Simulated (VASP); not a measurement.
# YS (Fm-3m) in VASP: further runs

Runs on YS. Level: PBEsol. Tasks: single point.

Everything below comes from runs of VASP 6.6.1. Logs are shortened: lines on timing, memory, paths and dates and some standing lists are left out, and cuts for length are marked.

### Step 1. The cell of the first run

It takes space group Fm-3m (No. 225, cubic). The conventional cell has a = 5.603 Å, b = 5.603 Å, c = 5.603 Å, α = 90.00°, β = 90.00°, γ = 90.00°. S (site symmetry m-3m) has 6 Y at 2.80 Å within 3.7 Å. Within 3.7 Å of Y (site symmetry m-3m) lie 6 S at 2.80 Å.

### Step 2. Single point, PBEsol

File INCAR:

```
PREC = Accurate ; ENCUT = 500
EDIFF = 1E-6 ; ISMEAR = -1
SIGMA = 0.1 ; LREAL = False
LASPH = True ; NELM = 120
ALGO = Normal ; ISIF = 2
LWAVE = False ; LCHARG = True
GGA = PS ; LELF = True
LVHAR = True ; NBANDS = 16
GGA_COMPAT = False
```

File KPOINTS:

```
Automatic mesh
0
Gamma
  6 6 6
```

File POSCAR:

```
YS
1.0
    0.0000000000      2.8012550000      2.8012550000
    2.8012550000      0.0000000000      2.8012550000
    2.8012550000      2.8012550000      0.0000000000
S Y
1 1
Direct
    0.0000000000      0.0000000000      0.0000000000
    0.5000000000      0.5000000000      0.5000000000
```

Potentials or basis: VASP PAW PBE potentials, release 64 (S, Y_sv).

Command:

```bash
cat potpaw_PBE.64/S/POTCAR potpaw_PBE.64/Y_sv/POTCAR > POTCAR
mpirun -np 1 vasp_std > vasp.out
```

OUTCAR:

```text
PREC = Accurate
   ENCUT = 500
   EDIFF = 1E-6
   ISMEAR = -1
   LREAL = False
   LASPH = True
   NELM = 120
   ISIF = 2
   GGA = PS

 ion  position               nearest neighbor table
   1  0.000  0.000  0.000-   2 2.80   2 2.80   2 2.80   2 2.80   2 2.80   2 2.80
   2  0.500  0.500  0.500-   1 2.80   1 2.80   1 2.80   1 2.80   1 2.80   1 2.80

  LATTYP: Found a face centered cubic cell.
 ALAT       =     5.6025100000

  Lattice vectors:

 A1 = (   0.0000000000,   2.8012550000,   2.8012550000)
 A2 = (   2.8012550000,   0.0000000000,   2.8012550000)
 A3 = (   2.8012550000,   2.8012550000,   0.0000000000)

Analysis of symmetry for initial positions (statically):
=====================================================================
 Subroutine PRICEL returns:
 Original cell was already a primitive cell.

 Routine SETGRP: Setting up the symmetry group for a
 face centered cubic supercell.

 Subroutine GETGRP returns: Found 48 space group operations
 (whereof 48 operations were pure point group operations)
 out of a pool of 48 trial point group operations.

The static configuration has the point symmetry O_h .

Analysis of symmetry for dynamics (positions and initial velocities):
=====================================================================
 Subroutine PRICEL returns:
 Original cell was already a primitive cell.

 Routine SETGRP: Setting up the symmetry group for a
 face centered cubic supercell.

 Subroutine GETGRP returns: Found 48 space group operations
 (whereof 48 operations were pure point group operations)
 out of a pool of 48 trial point group operations.

The dynamic configuration has the point symmetry O_h .

 Subroutine INISYM returns: Found 48 space group operations
 (whereof 48 operations are pure point group operations),
 and found     1 'primitive' translations

----------------------------------------------------------------------------------------

                                     Primitive cell

  volume of cell :      43.9631

  direct lattice vectors                    reciprocal lattice vectors
     0.000000000  2.801255000  2.801255000    -0.178491426  0.178491426  0.178491426
     2.801255000  0.000000000  2.801255000     0.178491426 -0.178491426  0.178491426
     2.801255000  2.801255000  0.000000000     0.178491426  0.178491426 -0.178491426

  length of vectors
     3.961572813  3.961572813  3.961572813     0.309156219  0.309156219  0.309156219

  position of ions in fractional coordinates (direct lattice)
     0.000000000  0.000000000  0.000000000
     0.500000000  0.500000000  0.500000000

  ion indices of the primitive-cell ions
   primitive index   ion index
                 1           1
                 2           2

----------------------------------------------------------------------------------------

 KPOINTS: Automatic mesh

Automatic generation of k-mesh.
 Grid dimensions read from file:
 generate k-points for:    6    6    6

 Generating k-lattice:

  Cartesian coordinates                     Fractional coordinates (reciprocal lattice)
    -0.029748571  0.029748571  0.029748571     0.166666667  0.000000000  0.000000000
     0.029748571 -0.029748571  0.029748571     0.000000000  0.166666667  0.000000000
     0.029748571  0.029748571 -0.029748571     0.000000000  0.000000000  0.166666667

  Length of vectors
     0.051526036  0.051526036  0.051526036

  Shift w.r.t. Gamma in fractional coordinates (k-lattice)
     0.000000000  0.000000000  0.000000000

 Subroutine IBZKPT returns following result:
 ===========================================

 Found     16 irreducible k-points:

 Following reciprocal coordinates:
            Coordinates               Weight
  0.000000  0.000000  0.000000      1.000000
  0.166667  0.000000  0.000000      8.000000
  0.333333  0.000000  0.000000      8.000000
  0.500000  0.000000  0.000000      4.000000
  0.166667  0.166667  0.000000      6.000000
  0.333333  0.166667  0.000000     24.000000
[... 8 lines left out ...]
 -0.333333  0.333333  0.166667     24.000000
 -0.333333  0.500000  0.166667     12.000000
   k-points           NKPTS =     16   k-points in BZ     NKDIM =     16   number of bands    NBANDS=     16
   number of dos      NEDOS =    301   number of ions     NIONS =      2
   total plane-waves  NPLWV =  27000
   dimension x,y,z NGX =    30 NGY =   30 NGZ =   30
   dimension x,y,z NGXF=    60 NGYF=   60 NGZF=   60
   ions per type =               1   1
   NGX,Y,Z   is equivalent  to a cutoff of  12.59, 12.59, 12.59 a.u.
   NGXF,Y,Z  is equivalent  to a cutoff of  25.18, 25.18, 25.18 a.u.
 SYSTEM =  unknown system
   PREC   = accura    normal or accurate (medium, high low for compatibility)
   ISTART =      0    job   : 0-new  1-cont  2-samecut
   ICHARG =      2    charge: 1-file 2-atom 10-const
   ISPIN  =      1    spin polarized calculation?
   LNONCOLLINEAR =      F non collinear calculations
   LSORBIT =      F    spin-orbit coupling
   LASPH  =      T    aspherical Exc in radial PAW
   ENCUT  =  500.0 eV  36.75 Ry    6.06 a.u.   7.22  7.22  7.22*2*pi/ulx,y,z
   NELM   =    120;   NELMIN=  2; NELMDL= -5     # of ELM steps
   EDIFF  = 0.1E-05   stopping-criterion for ELM
   LREAL  =      F    real-space projection
   EDIFFG = 0.1E-04   stopping-criterion for IOM
   NSW    =      0    number of steps for IOM
   IBRION =     -1    ionic relax: 0-MD 1-quasi-New 2-CG
   NFREE  =      0    steps in history (QN), initial steepest desc. (CG)
   ISIF   =      2    stress and relaxation
   ISYM   =      2    0-nonsym 1-usesym 2-fastsym
   POTIM  = 0.5000    time-step for ionic-motion
   TEBEG  =    0.0;   TEEND  =   0.0 temperature during run
   PSTRESS=    0.0 pullay stress
   NELECT =      17.0000    total number of electrons
   NUPDOWN=      -1.0000    fix difference up-down
   EMIN   =  10.00;   EMAX   =-10.00  energy-range for DOS
   EFERMI =   0.00;   METHOD = LEGACY
   ISMEAR =    -1;   SIGMA  =   0.10  broadening in eV -4-tet -1-fermi 0-gaus
   EFERMI_NEDOS =   21; number of points for ismear=-14 and -15
   IALGO  =     38    algorithm
   IMIX   =      4    mixing-type and parameters
     AMIX     =   0.40;   BMIX     =  1.00
     AMIX_MAG =   1.60;   BMIX_MAG =  1.00
  volume/ion in A,a.u.               =      21.98       148.34
  Fermi-wavevector in a.u.,A,eV,Ry     =   1.192693  2.253862 19.354498  1.422515
  Thomas-Fermi vector in A             =   2.328725
   LORBIT       =      0    0 simple, 1 ext, 2 COOP (PROOUT), +10 PAW based schemes
   GGA     = PS    functional components
   LHFCALC =     F    Hartree Fock is set to
   AEXX    =    0.0000 exact exchange contribution
   IVDW    =     0    specifies the selected vdW correction
   LEPSILON=     F    determine dielectric tensor
   LRPA    =     F    only Hartree local field effects (RPA)
 non-spin polarized calculation
  energy-cutoff  :      500.00
  volume of cell :       43.96
 maximum number of plane-waves:      1139
 NGX is ok and might be reduce to    30
   NGX = 15   NGY = 15   NGZ = 15

 number of electron      17.0000000 magnetization

 Free energy of the ion-electron system (eV)
  ---------------------------------------------------
  ext. energy  EPLUGINS =         0.00000000
  ---------------------------------------------------
  free energy    TOTEN  =       -15.43475611 eV

  energy without entropy =      -15.41603466  energy(sigma->0) =      -15.42539538

 E-fermi :   6.3499     XC(G=0): -10.4027

 val. band max:        6.3188662314   @ k =   0.1667   0.0000   0.0000
 cond. band min:       6.6140542215   @ k =   0.1667   0.0000   0.0000
 fundamental gap:      0.2951879901
 Fermi energy:         6.3498999584

 k-point     1 :       0.0000    0.0000    0.0000
  band No.  band energies     occupation
      1     -37.2051      2.00000
      2     -17.1558      2.00000
      3     -17.1558      2.00000
      4     -17.1558      2.00000
      5      -8.6145      2.00000
      6       2.8718      2.00000
[... 8 lines left out ...]
     15      12.9406      0.00000
     16      18.2959      0.00000

 k-point     2 :       0.1667    0.0000    0.0000
  band No.  band energies     occupation
      1     -37.1997      2.00000
      2     -17.2454      2.00000
      3     -17.1625      2.00000
      4     -17.1625      2.00000
      5      -8.3559      2.00000
      6       1.6582      2.00000
[... 8 lines left out ...]
     15      13.9506      0.00000
     16      16.4626      0.00000

 k-point     3 :       0.3333    0.0000    0.0000
  band No.  band energies     occupation
      1     -37.1888      2.00000
      2     -17.4159      2.00000
      3     -17.1759      2.00000
      4     -17.1759      2.00000
      5      -7.7997      2.00000
      6       0.0409      2.00000
[... 8 lines left out ...]
     15      13.7684      0.00000
     16      14.1227      0.00000

 k-point     4 :       0.5000    0.0000    0.0000
  band No.  band energies     occupation
      1     -37.1834      2.00000
      2     -17.4974      2.00000
      3     -17.1826      2.00000
      4     -17.1826      2.00000
      5      -7.4918      2.00000
      6      -0.6355      2.00000
[... 8 lines left out ...]
     15      12.0897      0.00000
     16      12.0897      0.00000

 k-point     5 :       0.1667    0.1667    0.0000
  band No.  band energies     occupation
      1     -37.1979      2.00000
      2     -17.2381      2.00000
      3     -17.1807      2.00000
      4     -17.1807      2.00000
      5      -8.3135      2.00000
      6       1.2009      2.00000
[... 8 lines left out ...]
     15      14.3687      0.00000
     16      16.1408      0.00000

 k-point     6 :       0.3333    0.1667    0.0000
  band No.  band energies     occupation
      1     -37.1889      2.00000
      2     -17.3574      2.00000
      3     -17.1999      2.00000
      4     -17.1978      2.00000
      5      -7.9598      2.00000
      6       0.3713      2.00000
[... 8 lines left out ...]
     15      13.4548      0.00000
     16      14.4740      0.00000

 k-point     7 :       0.5000    0.1667    0.0000
  band No.  band energies     occupation
      1     -37.1817      2.00000
      2     -17.4522      2.00000
      3     -17.2255      2.00000
      4     -17.2009      2.00000
      5      -7.6287      2.00000
      6      -0.1931      2.00000
[... 8 lines left out ...]
     15      12.1895      0.00000
     16      13.4212      0.00000

 k-point     8 :      -0.3333    0.1667    0.0000
  band No.  band energies     occupation
      1     -37.1835      2.00000
      2     -17.4307      2.00000
      3     -17.2382      2.00000
      4     -17.1829      2.00000
      5      -7.6686      2.00000
      6      -0.1429      2.00000
[... 8 lines left out ...]
     15      13.4608      0.00000
     16      13.5592      0.00000

 k-point     9 :      -0.1667    0.1667    0.0000
  band No.  band energies     occupation
      1     -37.1925      2.00000
      2     -17.3267      2.00000
      3     -17.2090      2.00000
      4     -17.1636      2.00000
      5      -8.0419      2.00000
      6       0.6493      2.00000
[... 8 lines left out ...]
     15      14.0685      0.00000
     16      14.4980      0.00000

 k-point    10 :       0.3333    0.3333    0.0000
  band No.  band energies     occupation
      1     -37.1837      2.00000
      2     -17.3627      2.00000
      3     -17.2305      2.00000
      4     -17.2305      2.00000
      5      -8.0016      2.00000
      6       0.4192      2.00000
[... 8 lines left out ...]
     15      13.2680      0.00000
     16      14.8324      0.00000

 k-point    11 :       0.5000    0.3333    0.0000
  band No.  band energies     occupation
      1     -37.1783      2.00000
      2     -17.3920      2.00000
      3     -17.2770      2.00000
      4     -17.2373      2.00000
      5      -7.8918      2.00000
      6       0.6148      2.00000
[... 8 lines left out ...]
     15      12.9149      0.00000
     16      15.1753      0.00000

 k-point    12 :      -0.3333    0.3333    0.0000
  band No.  band energies     occupation
      1     -37.1783      2.00000
      2     -17.3732      2.00000
      3     -17.3348      2.00000
      4     -17.2136      2.00000
      5      -7.7203      2.00000
      6       0.3419      2.00000
[... 8 lines left out ...]
     15      13.2267      0.00000
     16      13.6827      0.00000

 k-point    13 :       0.5000    0.5000    0.0000
  band No.  band energies     occupation
      1     -37.1767      2.00000
      2     -17.4070      2.00000
      3     -17.2553      2.00000
      4     -17.2553      2.00000
      5      -8.0191      2.00000
      6       0.7940      2.00000
[... 8 lines left out ...]
     15      13.3034      0.00000
     16      17.3433      0.00000

 k-point    14 :       0.5000    0.3333    0.1667
  band No.  band energies     occupation
      1     -37.1818      2.00000
      2     -17.3891      2.00000
      3     -17.2654      2.00000
      4     -17.2118      2.00000
      5      -7.7989      2.00000
      6       0.2451      2.00000
[... 8 lines left out ...]
     15      12.3814      0.00000
     16      14.0382      0.00000

 k-point    15 :      -0.3333    0.3333    0.1667
  band No.  band energies     occupation
      1     -37.1783      2.00000
      2     -17.3954      2.00000
      3     -17.2949      2.00000
      4     -17.2314      2.00000
      5      -7.7203      2.00000
      6       0.3361      2.00000
[... 8 lines left out ...]
     15      13.2131      0.00000
     16      14.2068      0.00000

 k-point    16 :      -0.3333    0.5000    0.1667
  band No.  band energies     occupation
      1     -37.1766      2.00000
      2     -17.3694      2.00000
      3     -17.2935      2.00000
      4     -17.2719      2.00000
      5      -7.8528      2.00000
      6       0.9259      2.00000
[... 8 lines left out ...]
     15      13.4520      0.00000
     16      15.1082      0.00000

------------------------ aborting loop because EDIFF is reached ----------------------------------------

  FORCE on cell =-STRESS in cart. coord.  units (eV):
  Direction    XX          YY          ZZ          XY          YZ          ZX
  --------------------------------------------------------------------------------------
  -------------------------------------------------------------------------------------
  Total       -1.8782206     -1.8782206     -1.8782206      0.0000000      0.0000000     -0.0000000
  in kB      -68.4493384    -68.4493384    -68.4493384      0.0000000      0.0000000     -0.0000000
  external PRESSURE =     -68.4493384 kB  Pullay stress =       0.0000000 kB

 VOLUME and BASIS-vectors are now :
 -----------------------------------------------------------------------------
  energy-cutoff  :      500.00
  volume of cell :       43.96
      direct lattice vectors                 reciprocal lattice vectors
     0.000000000  2.801255000  2.801255000    -0.178491426  0.178491426  0.178491426
     2.801255000  0.000000000  2.801255000     0.178491426 -0.178491426  0.178491426
     2.801255000  2.801255000  0.000000000     0.178491426  0.178491426 -0.178491426

 POSITION                                       TOTAL-FORCE (eV/Angst)
 -----------------------------------------------------------------------------------
      0.00000      0.00000      0.00000         0.000000      0.000000      0.000000
      2.80125      2.80125      2.80125        -0.000000     -0.000000     -0.000000
 -----------------------------------------------------------------------------------
    total drift:                                0.000000     -0.000000      0.000000

  FREE ENERGIE OF THE ION-ELECTRON SYSTEM (eV)
  ---------------------------------------------------
  free  energy   TOTEN  =       -15.4347561097 eV

  energy  without entropy=      -15.4160346577  energy(sigma->0) =      -15.42539538
```

It took 9.2 s on 1 thread of Intel Xeon 6975P-C (Granite Rapids), shared host; peak memory 0.18 GiB.

Results:

* Free energy: -15.4348 eV
* Pressure: -6.8 GPa
* Band gap on the k mesh: zero (an odd number of electrons rules out a gap without spin polarisation)

Caveat: the cell stands under tension; the PAW data sets were made with another functional, which shifts forces and pressure a little.

### Step 3. Single point, PBEsol

File INCAR:

```
SYSTEM = YS
  PREC = Accurate
  ENCUT = 500
  EDIFF = 1E-6
  ISMEAR = -5
  SIGMA = 0.1
  LREAL = .False.
  LASPH = .True.
  NELM = 120
  ALGO = Normal
  ISIF = 2
  LWAVE = .False.
  LCHARG = .False.
  GGA = PS
  NBANDS = 16
  GGA_COMPAT = .False.
```

File KPOINTS:

```
regular mesh
0
Gamma
  6 6 6
  0 0 0
```

POSCAR is that of step 2.

Potentials or basis: VASP PAW PBE potentials, release 64 (S, Y_sv).

Command:

```bash
cat potpaw_PBE.64/S/POTCAR potpaw_PBE.64/Y_sv/POTCAR > POTCAR
mpirun -np 1 vasp_std > vasp.out
```

Run time: 7.7 s. Hardware: 1 thread of Intel Xeon 6975P-C (Granite Rapids), shared host; peak memory 0.18 GiB.

It converged, with:

```yaml
Free_energy: -15.4120 eV
Pressure: -6.8 GPa
Band_gap_on_the_k_mesh: zero (an odd number of electrons rules out a gap without spin polarisation)
```

Levels at points of the mesh, in eV from the Fermi level:
```tsv
k point	band 7	band 8	band 9	band 10	band 11	band 12
(0.00, 0.00, 0.00)	-3.49	-3.49	-0.24	-0.24	-0.24	0.54
(0.50, 0.00, 0.00)	-5.18	-5.18	1.78	2.36	2.48	2.48
(0.50, 0.50, 0.00)	-4.19	-4.19	-2.27	1.70	2.69	3.43
```

Caveat: the cell stands under tension; the PAW data sets were made with another functional, which shifts forces and pressure a little; tetrahedron occupations give inexact forces and stress in metals.

(Continued in part 2 of 2.)
